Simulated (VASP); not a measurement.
OSZICAR of a VASP run on Ni (fcc):

OSZICAR:
```
       N       E                     dE             d eps       ncg     rms          rms(c)
DAV:   1     0.180329182703E+02    0.18033E+02   -0.41036E+03 23356   0.118E+03
DAV:   2    -0.616385991819E+01   -0.24197E+02   -0.23221E+02 22578   0.149E+02
DAV:   3    -0.647253595013E+01   -0.30868E+00   -0.30777E+00 24922   0.219E+01
DAV:   4    -0.647529955627E+01   -0.27636E-02   -0.27633E-02 24743   0.182E+00
DAV:   5    -0.647536884554E+01   -0.69289E-04   -0.69289E-04 25387   0.248E-01    0.103E+01
DAV:   6    -0.575325550356E+01    0.72211E+00   -0.15499E+01 23577   0.651E+01    0.562E+00
DAV:   7    -0.547488424839E+01    0.27837E+00   -0.24114E+00 23646   0.242E+01    0.207E+00
DAV:   8    -0.545802766369E+01    0.16857E-01   -0.19952E-02 32606   0.166E+00    0.974E-01
DAV:   9    -0.545581937974E+01    0.22083E-02   -0.14528E-03 32759   0.373E-01    0.253E-01
DAV:  10    -0.545532331338E+01    0.49607E-03   -0.51849E-04 31517   0.199E-01    0.282E-02
DAV:  11    -0.545532308933E+01    0.22404E-06   -0.19764E-05 28150   0.460E-02    0.302E-02
DAV:  12    -0.545532336483E+01   -0.27550E-06   -0.75681E-07 12590   0.120E-02
   1 F= -.54553234E+01 E0= -.54553904E+01  d E =0.201096E-03  mag=     0.5860
```

Task: Which electronic solver shows in the log?

Result: It is blocked Davidson (ALGO = Normal, or the opening steps of other solvers). The INCAR had ALGO = Normal.

Task: How was spin treated?

Result: Collinear spin (ISPIN = 2): the summary line carries one mag value, 0.59 μB in the cell.

Task: Can the final energy be trusted as converged?

Result: The calculation finished and met its thresholds. It stopped with EDIFF = 1E-6, NELM = 100 (PBE GGA, plane waves, VASP's PBE PAW potentials (set 64)).

The compound is Ni in the fcc structure. The cell was not relaxed at this level, and its lattice is slightly strained away from cubic (one atom per cell). The run is one of a series of settings (PREC = Normal against the base run), some of them coarse on purpose.
